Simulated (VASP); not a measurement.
Output of a VASP run:

File OUTCAR:
```
 ion  position               nearest neighbor table
   1  0.500  0.001  0.002-  61 2.86  32 2.86  53 2.86  45 2.87
   2  0.750  0.250  0.999-  43 2.85  33 2.85  32 2.86  54 2.89
   3  0.750  0.999  0.250-  38 2.85  34 2.85  32 2.86  48 2.88
   4  0.001  0.999  0.999-  62 2.86  35 2.87  38 2.87  43 2.87
   5  0.250  0.250  0.001-  35 2.87  53 2.87  59 2.88  36 2.90
   6  0.501  0.499  0.997-  54 2.84  60 2.87  36 2.88  37 2.88
   7  0.751  0.749  0.001-  55 2.87  38 2.87  61 2.89  37 2.91
   8  0.250  0.001  0.250-  35 2.87  45 2.88  56 2.88  39 2.90
   9  0.495  0.243  0.243-  32 2.82  39 2.84  36 2.84
  10  0.757  0.505  0.244-  33 2.82  40 2.84  37 2.85
  11  0.501  0.997  0.499-  48 2.85  58 2.87  41 2.88  39 2.88
  12  0.757  0.244  0.505-  34 2.82  42 2.83  41 2.84
  13  0.751  0.001  0.749-  52 2.86  43 2.87  61 2.89  41 2.90
  14  0.998  0.501  0.001-  55 2.86  44 2.87  59 2.87  33 2.87
  15  0.249  0.750  1.000-  62 2.85  44 2.87  45 2.87  60 2.88
  16  0.001  0.251  0.251-  33 2.86  35 2.86  34 2.86  46 2.87
  17  0.252  0.507  0.256-  47 2.81  46 2.87  44 2.88  36 2.91
  18  0.493  0.748  0.256-  47 2.80  48 2.88  45 2.88  37 2.91
  19  0.999  0.001  0.501-  52 2.87  49 2.87  56 2.87  34 2.88
  20  0.252  0.256  0.506-  50 2.82  46 2.87  49 2.87  39 2.91
  21  0.743  0.747  0.507-  51 2.80  48 2.87  52 2.88  40 2.91
  22  0.249  1.000  0.750-  62 2.86  49 2.87  53 2.88  58 2.88
  23  0.494  0.256  0.748-  50 2.79  54 2.88  53 2.89  41 2.91
  24  0.744  0.507  0.747-  51 2.80  54 2.87  55 2.88  42 2.91
  25  0.999  0.749  0.250-  38 2.88  44 2.88  56 2.89  40 2.90
  26  0.003  0.499  0.499-  46 2.85  57 2.88  40 2.89  42 2.89
  27  0.254  0.746  0.494-  47 2.80  56 2.90  57 2.90  58 2.91
  28  0.999  0.250  0.749-  49 2.88  43 2.88  59 2.89  42 2.90
  29  0.254  0.494  0.746-  50 2.80  59 2.90  57 2.91  60 2.91
  30  0.507  0.745  0.745-  51 2.78  61 2.91  58 2.92  60 2.92
  31  0.001  0.750  0.750-  62 2.86  57 2.87  52 2.88  55 2.88
  32  0.627  0.125  0.125-   9 2.82   2 2.86   3 2.86   1 2.86
  33  0.875  0.373  0.125-  10 2.82   2 2.85  16 2.86  14 2.87
  34  0.875  0.125  0.373-  12 2.82   3 2.85  16 2.86  19 2.88
  35  0.124  0.125  0.125-  16 2.86   5 2.87   4 2.87   8 2.87
  36  0.376  0.378  0.127-   9 2.84   6 2.88   5 2.90  17 2.91
  37  0.622  0.624  0.127-  10 2.85   6 2.88   7 2.91  18 2.91
  38  0.875  0.876  0.125-   3 2.85   7 2.87   4 2.87  25 2.88
  39  0.375  0.128  0.378-   9 2.84  11 2.88   8 2.90  20 2.91
  40  0.872  0.625  0.378-  10 2.84  26 2.89  25 2.90  21 2.91
  41  0.622  0.127  0.624-  12 2.84  11 2.88  13 2.90  23 2.91
  42  0.872  0.378  0.625-  12 2.83  26 2.89  28 2.90  24 2.91
  43  0.875  0.125  0.876-   2 2.85  13 2.87   4 2.87  28 2.88
  44  0.125  0.625  0.125-  15 2.87  14 2.87  17 2.88  25 2.88
  45  0.375  0.875  0.125-   1 2.87  15 2.87   8 2.88  18 2.88
  46  0.128  0.375  0.375-  26 2.85  16 2.87  20 2.87  17 2.87
  47  0.381  0.620  0.381-  27 2.80  18 2.80  17 2.81
  48  0.625  0.873  0.376-  11 2.85  21 2.87  18 2.88   3 2.88
  49  0.125  0.125  0.625-  19 2.87  22 2.87  20 2.87  28 2.88
  50  0.381  0.380  0.621-  23 2.79  29 2.80  20 2.82
  51  0.618  0.620  0.620-  30 2.78  21 2.80  24 2.80
  52  0.875  0.875  0.625-  13 2.86  19 2.87  21 2.88  31 2.88
  53  0.375  0.124  0.875-   1 2.86   5 2.87  22 2.88  23 2.89
  54  0.625  0.376  0.873-   6 2.84  24 2.87  23 2.88   2 2.89
  55  0.875  0.625  0.875-  14 2.86   7 2.87  24 2.88  31 2.88
  56  0.124  0.876  0.376-  19 2.87   8 2.88  25 2.89  27 2.90
  57  0.127  0.625  0.625-  31 2.87  26 2.88  27 2.90  29 2.91
  58  0.375  0.874  0.625-  11 2.87  22 2.88  27 2.91  30 2.92
  59  0.124  0.376  0.877-  14 2.87   5 2.88  28 2.89  29 2.90
  60  0.375  0.625  0.874-   6 2.87  15 2.88  29 2.91  30 2.92
  61  0.624  0.877  0.877-   1 2.86   7 2.89  13 2.89  30 2.91
  62  0.126  0.875  0.875-  15 2.85  22 2.86   4 2.86  31 2.86
 Subroutine IBZKPT returns following result:
 Found      1 irreducible k-points:

 Following reciprocal coordinates:
            Coordinates               Weight
  0.000000  0.000000  0.000000      1.000000
   k-points           NKPTS =      1   k-points in BZ     NKDIM =      1   number of bands    NBANDS=    340
   number of dos      NEDOS =    301   number of ions     NIONS =     62
   total plane-waves  NPLWV = 343000
   dimension x,y,z NGX =    70 NGY =   70 NGZ =   70
   dimension x,y,z NGXF=   140 NGYF=  140 NGZF=  140
   ions per type =              31  31
   PREC   = normal    normal or accurate (medium, high low for compatibility)
   ISTART =      0    job   : 0-new  1-cont  2-samecut
   ICHARG =      2    charge: 1-file 2-atom 10-const
   ISPIN  =      2    spin polarized calculation?
   LNONCOLLINEAR =      F non collinear calculations
...
```

**OSZICAR**
```
...
  12 F= -.14184580E+03 E0= -.14183019E+03  d E =-.860657E-02  mag=     3.0000
       N       E                     dE             d eps       ncg     rms          rms(c)
DAV:   1    -0.141825164139E+03    0.20625E-01   -0.36780E+01  1360   0.882E+00    0.822E-01
RMM:   2    -0.141844983035E+03   -0.19819E-01   -0.22459E-01  1360   0.792E-01    0.236E-01
RMM:   3    -0.141848102696E+03   -0.31197E-02   -0.32185E-02  1360   0.301E-01    0.234E-01
RMM:   4    -0.141848350854E+03   -0.24816E-03   -0.49315E-03  1379   0.116E-01    0.212E-01
RMM:   5    -0.141848260793E+03    0.90061E-04   -0.92181E-04  1363   0.525E-02    0.109E-01
RMM:   6    -0.141848297740E+03   -0.36947E-04   -0.37547E-04  1367   0.306E-02    0.391E-02
RMM:   7    -0.141848284491E+03    0.13249E-04   -0.53612E-05  1028   0.109E-02    0.180E-02
RMM:   8    -0.141848281431E+03    0.30599E-05   -0.42218E-05   943   0.939E-03
  13 F= -.14184828E+03 E0= -.14183247E+03  d E =-.110897E-01  mag=     3.0000
       N       E                     dE             d eps       ncg     rms          rms(c)
DAV:   1    -0.141846315660E+03    0.19688E-02   -0.28968E+00  1408   0.246E+00    0.238E-01
RMM:   2    -0.141847845122E+03   -0.15295E-02   -0.17378E-02  1360   0.219E-01    0.636E-02
RMM:   3    -0.141848087688E+03   -0.24257E-03   -0.25128E-03  1360   0.841E-02    0.621E-02
RMM:   4    -0.141848106258E+03   -0.18570E-04   -0.37758E-04  1373   0.325E-02    0.563E-02
RMM:   5    -0.141848099410E+03    0.68478E-05   -0.80284E-05  1153   0.151E-02
  14 F= -.14184810E+03 E0= -.14183234E+03  d E =-.109076E-01  mag=     3.0000
       N       E                     dE             d eps       ncg     rms          rms(c)
DAV:   1    -0.141847549873E+03    0.55639E-03   -0.12304E+00  1408   0.160E+00    0.151E-01
RMM:   2    -0.141848205509E+03   -0.65564E-03   -0.72672E-03  1360   0.141E-01    0.378E-02
RMM:   3    -0.141848302462E+03   -0.96953E-04   -0.10243E-03  1360   0.538E-02    0.404E-02
RMM:   4    -0.141848309135E+03   -0.66732E-05   -0.15712E-04  1309   0.207E-02    0.383E-02
RMM:   5    -0.141848303777E+03    0.53579E-05   -0.29829E-05   915   0.927E-03
  15 F= -.14184830E+03 E0= -.14183252E+03  d E =-.111120E-01  mag=     3.0000
       N       E                     dE             d eps       ncg     rms          rms(c)
DAV:   1    -0.141849235587E+03   -0.92645E-03   -0.33140E+00  1376   0.269E+00    0.353E-01
RMM:   2    -0.141851152982E+03   -0.19174E-02   -0.22267E-02  1360   0.250E-01    0.772E-02
RMM:   3    -0.141851461535E+03   -0.30855E-03   -0.32154E-03  1360   0.969E-02    0.654E-02
RMM:   4    -0.141851486783E+03   -0.25248E-04   -0.48358E-04  1373   0.378E-02    0.593E-02
RMM:   5    -0.141851480325E+03    0.64581E-05   -0.11060E-04  1238   0.181E-02    0.230E-02
RMM:   6    -0.141851483561E+03   -0.32356E-05   -0.26461E-05   909   0.830E-03
  16 F= -.14185148E+03 E0= -.14183578E+03  d E =-.317978E-02  mag=     3.0000
       N       E                     dE             d eps       ncg     rms          rms(c)
DAV:   1    -0.141851554587E+03   -0.74262E-04   -0.75586E-01  1440   0.128E+00    0.166E-01
RMM:   2    -0.141851994093E+03   -0.43951E-03   -0.50975E-03  1360   0.120E-01    0.366E-02
RMM:   3    -0.141852064857E+03   -0.70764E-04   -0.73352E-04  1360   0.462E-02    0.330E-02
RMM:   4    -0.141852070613E+03   -0.57562E-05   -0.11073E-04  1283   0.180E-02    0.299E-02
RMM:   5    -0.141852069148E+03    0.14647E-05   -0.25991E-05   901   0.864E-03
  17 F= -.14185207E+03 E0= -.14183641E+03  d E =-.376537E-02  mag=     3.0000
```

OUTCAR:
```
------------------------ aborting loop because EDIFF is reached ----------------------------------------
  FORCE on cell =-STRESS in cart. coord.  units (eV):
  Direction    XX          YY          ZZ          XY          YZ          ZX
  --------------------------------------------------------------------------------------
  Total        5.4368221      5.4733245      5.4863981     -0.6514007      0.5983049     -0.6002664
  in kB        3.7447183      3.7698600      3.7788647     -0.4486651      0.4120942     -0.4134453
  external PRESSURE =       3.7644810 kB  Pullay stress =       0.0000000 kB
  volume of cell :     2326.14
      direct lattice vectors                 reciprocal lattice vectors
    13.249887362  0.000000000  0.000000000     0.075472340  0.000000000  0.000000000
     0.000000000 13.249887362  0.000000000     0.000000000  0.075472340  0.000000000
     0.000000000  0.000000000 13.249887362     0.000000000  0.000000000  0.075472340
  FREE ENERGIE OF THE ION-ELECTRON SYSTEM (eV)
  ---------------------------------------------------
  free  energy   TOTEN  =      -141.8520691485 eV

  energy  without entropy=     -141.8207587636  energy(sigma->0) =     -141.83641396

 total charge

# of ion       s       p       d       tot
------------------------------------------
    1        0.463   0.279   9.529  10.272
    2        0.471   0.279   9.529  10.278
    3        0.471   0.278   9.529  10.278
    4        0.467   0.281   9.529  10.277
    5        0.465   0.281   9.529  10.275
    6        0.468   0.283   9.529  10.280
    7        0.465   0.281   9.529  10.274
    8        0.465   0.281   9.529  10.274
    9        0.496   0.249   9.526  10.272
   10        0.496   0.250   9.526  10.272
   11        0.467   0.283   9.529  10.279
   12        0.496   0.249   9.526  10.271
   13        0.465   0.281   9.529  10.274
   14        0.463   0.279   9.529  10.272
   15        0.467   0.280   9.529  10.276
   16        0.471   0.278   9.529  10.278
   17        0.472   0.279   9.527  10.277
   18        0.472   0.278   9.527  10.277
   19        0.463   0.278   9.529  10.271
   20        0.472   0.278   9.527  10.277
   21        0.472   0.279   9.527  10.278
   22        0.466   0.280   9.529  10.275
   23        0.472   0.279   9.527  10.278
   24        0.472   0.279   9.527  10.278
   25        0.465   0.281   9.529  10.274
   26        0.467   0.283   9.529  10.279
   27        0.465   0.279   9.528  10.272
   28        0.465   0.281   9.529  10.274
   29        0.465   0.279   9.528  10.272
   30        0.465   0.279   9.528  10.272
   31        0.466   0.280   9.529  10.275
   32        1.357   2.030   0.018   3.405
   33        1.357   2.030   0.018   3.405
   34        1.357   2.029   0.018   3.404
   35        1.355   2.037   0.017   3.409
   36        1.357   2.031   0.018   3.405
   37        1.357   2.031   0.018   3.405
   38        1.355   2.037   0.017   3.409
   39        1.357   2.031   0.018   3.405
   40        1.357   2.031   0.018   3.405
   41        1.357   2.031   0.018   3.405
   42        1.357   2.031   0.018   3.405
   43        1.355   2.037   0.017   3.409
   44        1.355   2.034   0.017   3.406
   45        1.355   2.034   0.017   3.406
   46        1.362   2.033   0.017   3.412
   47        1.373   1.996   0.017   3.386
   48        1.362   2.033   0.017   3.412
...
```
(Selected blocks of OUTCAR.)

### POSCAR
```
Cd31Te31
1
   13.2498873621     0.0000000000     0.0000000000
    0.0000000000    13.2498873621    -0.0000000000
   -0.0000000000    -0.0000000000    13.2498873621
Cd Te
31 31
Direct
  0.5000245784   0.0014389435   0.0017389358
  0.7502400487   0.2500040202   0.9992600520
  0.7498330684   0.9989918729   0.2503621204
  0.0007112223   0.9992970444   0.9992800704
  0.2503932814   0.2502059949   0.0007617732
  0.5008145265   0.4991337524   0.9972910806
  0.7505590322   0.7490595603   0.0005598930
  0.2504339550   0.0009458193   0.2502728048
  0.4954512905   0.2432744627   0.2433653014
  0.7569264993   0.5046505386   0.2435579481
  0.5007902441   0.9972084726   0.4990321302
  0.7569517947   0.2437080211   0.5046069445
  0.7506065159   0.0005515589   0.7489993185
  0.9983412517   0.5005173322   0.0011157665
  0.2492732434   0.7504064461   0.9997452684
  0.0014077664   0.2508362027   0.2508731032
  0.2519609213   0.5065085891   0.2559504716
  0.4934474307   0.7478504593   0.2558585807
  0.9985831330   0.0011313894   0.5006769771
  0.2519080488   0.2557158651   0.5063677007
  0.7434174802   0.7473337075   0.5069866657
  0.2493204958   0.9995026868   0.7500525786
  0.4939198873   0.2555517268   0.7477455890
  0.7435831065   0.5071193591   0.7474631185
  0.9988230574   0.7492817629   0.2503558644
  0.0028148477   0.4991428589   0.4991133184
  0.2541902699   0.7456911607   0.4935053595
  0.9990348838   0.2499553269   0.7490204413
  0.2537613434   0.4936558173   0.7461688250
  0.5065096380   0.7454461234   0.7453583414
  0.0010189944   0.7498872964   0.7497994690
  0.6272605666   0.1252402141   0.1251331787
  0.8746287703   0.3726108710   0.1252233111
  0.8745584910   0.1251591417   0.3726254286
  0.1243455737   0.1252604907   0.1251275463
  0.3756448918   0.3781540028   0.1272736202
  0.6218411626   0.6243946416   0.1272630247
  0.8745745026   0.8758572835   0.1251985943
  0.3754416642   0.1276415758   0.3780664796
  0.8722026630   0.6248439307   0.3779193422
  0.6222686860   0.1271612422   0.6242640675
  0.8721602210   0.3778648216   0.6248709896
  0.8745149058   0.1253167828   0.8759035620
  0.1253322925   0.6247787461   0.1248155315
  0.3750675514   0.8748254958   0.1247036879
  0.1276149740   0.3749079543   0.3751082230
  0.3808360856   0.6197716318   0.3810917075
  0.6248733082   0.8726566503   0.3756950269
  0.1254468197   0.1249546665   0.6245983920
  0.3810009825   0.3802233575   0.6206809217
  0.6181048010   0.6197572581   0.6196685569
  0.8745446544   0.8745078941   0.6245491708
  0.3749900171   0.1244402549   0.8753041477
  0.6249082279   0.3761139067   0.8730357386
  0.8746334611   0.6245768390   0.8745806383
  0.1240477574   0.8762180415   0.3756423451
  0.1269360885   0.6254236668   0.6252330168
  0.3746891510   0.8738598492   0.6247974735
  0.1237703655   0.3755200801   0.8765337356
  0.3749621603   0.6247743618   0.8740052532
  0.6244423910   0.8766638226   0.8767037106
  0.1255559546   0.8747713519   0.8748477658
```

Reconstruct the remaining input files.

One answer among several that fit: the input of the run itself, PBE GGA, plane waves, VASP's PBE PAW potentials (set 64).

### KPOINTS
```
K-points
0
G
 1 1 1
```

INCAR:
```
ISIF=2   ! forces and stress, cell fixed
EDIFF=1E-5
LCHARG=F
IBRION=2   ! conjugate gradients
PREC=Normal
NELECT=559.0
ALGO=Fast
ENCUT=400   ! plane-wave cut-off (eV)
EDIFFG=-0.03
NELMIN=4
GGA=PE   ! PBE
NELM=100
NSW=120   ! most ionic steps
NUPDOWN=3
LMAXMIX=4   ! l cut-off of mixed one-centre charges
SYSTEM=Cd31Te31
MAGMOM=62*0.0484
LORBIT=10
LASPH=T   ! aspherical one-centre terms
ISYM=0
ISMEAR=0   ! Gaussian
LREAL=Auto   ! projection in real space or not
SIGMA=0.05   ! width (eV)
ISPIN=2   ! spin-polarised
LWAVE=F
```

POTCAR, in this order: Cd Te (PBE.64 set). Program: vasp_gam.

The cell is charged, with a uniform compensating background. The supercell is sampled at Γ alone, which is coarse: total energies, pressure and levels can be off, energies of defects by several tenths of an eV.

The cell is a supercell with a defect, built from CdTe (zinc blende): vac_Cd-vac_Te, charge -1.
